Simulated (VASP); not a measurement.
OSZICAR of a VASP run on NaNbO$_{3}$ (space group Pm-3m):

File OSZICAR:
```
       N       E                     dE             d eps       ncg     rms          rms(c)
DAV:   1     0.459292615951E+03    0.45929E+03   -0.21187E+04   968   0.188E+03
DAV:   2     0.982974960949E+00   -0.45831E+03   -0.44759E+03  1076   0.612E+02
DAV:   3    -0.463138929096E+02   -0.47297E+02   -0.47076E+02  1440   0.175E+02
DAV:   4    -0.488370658119E+02   -0.25232E+01   -0.25195E+01  1431   0.376E+01
DAV:   5    -0.488901515116E+02   -0.53086E-01   -0.53075E-01  1496   0.402E+00    0.191E+01
DAV:   6    -0.409360306754E+02    0.79541E+01   -0.44421E+01  1394   0.529E+01    0.690E+00
DAV:   7    -0.407308639472E+02    0.20517E+00   -0.28577E+00  1257   0.128E+01    0.385E+00
DAV:   8    -0.407015198776E+02    0.29344E-01   -0.35586E-01  1506   0.581E+00    0.873E-01
DAV:   9    -0.406956476121E+02    0.58723E-02   -0.40510E-02  1318   0.201E+00    0.529E-01
DAV:  10    -0.406957075321E+02   -0.59920E-04   -0.12334E-02  1168   0.986E-01    0.819E-02
DAV:  11    -0.406956435234E+02    0.64009E-04   -0.10200E-03  1388   0.309E-01    0.664E-02
DAV:  12    -0.406956484176E+02   -0.48941E-05   -0.14326E-04  1314   0.948E-02    0.121E-02
DAV:  13    -0.406956487592E+02   -0.34167E-06   -0.94696E-06  1418   0.241E-02    0.460E-03
DAV:  14    -0.406956480897E+02    0.66955E-06   -0.27093E-06  1313   0.161E-02    0.188E-03
DAV:  15    -0.406956481443E+02   -0.54553E-07   -0.31526E-07  1147   0.603E-03
   1 F= -.40695648E+02 E0= -.40695648E+02  d E =0.000000E+00
```

Problem. Which electronic solver shows in the log?

Solution. It is blocked Davidson (ALGO = Normal, or the opening steps of other solvers). The INCAR had ALGO = Normal.

Problem. Can the final energy be trusted as converged?

Solution. Self-consistency was reached. It stopped with EDIFF = 1E-7, NELM = 100 (PBEsol GGA, plane waves, VASP's PBE PAW potentials (set 64)).

The structure comes from a computed database's NaNbO3 entry (Pm-3m); how it stands against other phases isn't given here. It was relaxed first.
